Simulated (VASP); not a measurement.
All values below come from PBE GGA, VASP's PBE PAW potentials (set 64) (plane waves; VASP 6.6.1).

Input for VASP

INCAR:
```
# general
SYSTEM   =  Sr(ZnAs)2
PREC     =  Accurate
ENCUT    =  400
LREAL    =  F   # projection in real space or not
LASPH    =  T   # aspherical one-centre terms
ICHARG   =  11

# electronic loop
EDIFF    =  1E-6   # SCF stop (eV)
NELM     =  100
ALGO     =  Normal   # blocked Davidson
LMAXMIX  =  4

# smearing
ISMEAR   =  0   # Gaussian
SIGMA    =  0.05   # width (eV)

# functional
GGA      =  PE   # PBE

# output
LWAVE    =  F
LCHARG   =  F
```

### KPOINTS
```
k-points along high-symmetry lines
10
Line-mode
Reciprocal
  0.000000   0.000000   0.000000 ! GAMMA
  0.500000   0.000000   0.000000 ! M

  0.500000   0.000000   0.000000 ! M
  0.333333   0.333333   0.000000 ! K

  0.333333   0.333333   0.000000 ! K
  0.000000   0.000000   0.000000 ! GAMMA

  0.000000   0.000000   0.000000 ! GAMMA
  0.000000   0.000000   0.500000 ! A

  0.000000   0.000000   0.500000 ! A
  0.500000   0.000000   0.500000 ! L

  0.500000   0.000000   0.500000 ! L
  0.333333   0.333333   0.500000 ! H

  0.333333   0.333333   0.500000 ! H
  0.000000   0.000000   0.500000 ! A

  0.500000   0.000000   0.500000 ! L
  0.500000   0.000000   0.000000 ! M

  0.333333   0.333333   0.500000 ! H
  0.333333   0.333333   0.000000 ! K
```

### POSCAR
```
Sr(ZnAs)2
1
    4.2584228723    -0.0000000000    -0.0000000000
   -2.1292114361     3.6879022027     0.0000000000
   -0.0000000000    -0.0000000000     7.3046355133
Sr Zn As
1 2 2
Direct
  0.0000000000   0.0000000000   0.0000000000
  0.6666670000   0.3333330000   0.3710630106
  0.3333330000   0.6666670000   0.6289369894
  0.6666670000   0.3333330000   0.7294030079
  0.3333330000   0.6666670000   0.2705969921
```

POTCAR, in this order: Sr_sv Zn As (PBE.64 set). Program: vasp_std. Read from the step before: CHGCAR.

The run wrote:

### OSZICAR
```
       N       E                     dE             d eps       ncg     rms          rms(c)
DAV:   1     0.267980083695E+03    0.26798E+03   -0.18127E+04  4680   0.156E+03
DAV:   2     0.843298796297E+01   -0.25955E+03   -0.25459E+03  4880   0.349E+02
DAV:   3    -0.145870106673E+02   -0.23020E+02   -0.22559E+02  5642   0.107E+02
DAV:   4    -0.152975236908E+02   -0.71051E+00   -0.70869E+00  7664   0.147E+01
DAV:   5    -0.153084436904E+02   -0.10920E-01   -0.10899E-01  5952   0.142E+00
DAV:   6    -0.153086776476E+02   -0.23396E-03   -0.23393E-03  6734   0.173E-01
DAV:   7    -0.153086825718E+02   -0.49242E-05   -0.49238E-05  6196   0.240E-02
DAV:   8    -0.153086826483E+02   -0.76515E-07   -0.76780E-07  4458   0.327E-03
   1 F= -.15308683E+02 E0= -.15308676E+02  d E =-.132777E-04
```

**OUTCAR**
```
 val. band max:        3.1942629997   @ k =   0.0000   0.0000   0.0000

 cond. band min:       3.4312519908   @ k =   0.0000   0.0000   0.1111



 k-point     1 :       0.0000    0.0000    0.0000
  band No.  band energies     occupation
      1     -32.2067      2.00000
      2     -14.3416      2.00000
      3     -14.1823      2.00000
      4     -14.1823      2.00000
      5      -8.5318      2.00000
      6      -7.4422      2.00000
      7      -4.1467      2.00000
      8      -4.1467      2.00000
      9      -4.1019      2.00000
     10      -4.1019      2.00000
     11      -3.9146      2.00000
     12      -3.9146      2.00000
     13      -3.8946      2.00000
     14      -3.8424      2.00000
     15      -3.7358      2.00000
     16      -3.7358      2.00000
     17      -1.8099      2.00000
     18       1.9126      2.00000
     19       1.9126      2.00000
     20       3.0839      2.00000
     21       3.1942      1.99928
     22       3.1943      1.99928
     23       3.4362      0.00053
     24       3.8495      0.00000
     25       5.2958      0.00000
     26       6.1454      0.00000

 k-point     2 :       0.0556    0.0000    0.0000
  band No.  band energies     occupation
      1     -32.2064      2.00000
      2     -14.3395      2.00000
      3     -14.1892      2.00000
      4     -14.1836      2.00000
      5      -8.5081      2.00000
      6      -7.4360      2.00000
      7      -4.1477      2.00000
      8      -4.1438      2.00000
      9      -4.1000      2.00000
     10      -4.0982      2.00000
     11      -3.9335      2.00000
     12      -3.9154      2.00000
     13      -3.8704      2.00000
     14      -3.8421      2.00000
     15      -3.7425      2.00000
     16      -3.7361      2.00000
     17      -1.7739      2.00000
     18       1.6137      2.00000
     19       1.8808      2.00000
     20       2.7316      2.00000
     21       3.0246      2.00000
     22       3.1212      2.00000
     23       3.7299      0.00000
...
```

The density is held fixed in this step, so its total energy and stress have no physical meaning.

The structure comes from a computed database's SrZn2As2 entry (P-3m1); how it stands against other phases isn't given here. It was relaxed first.
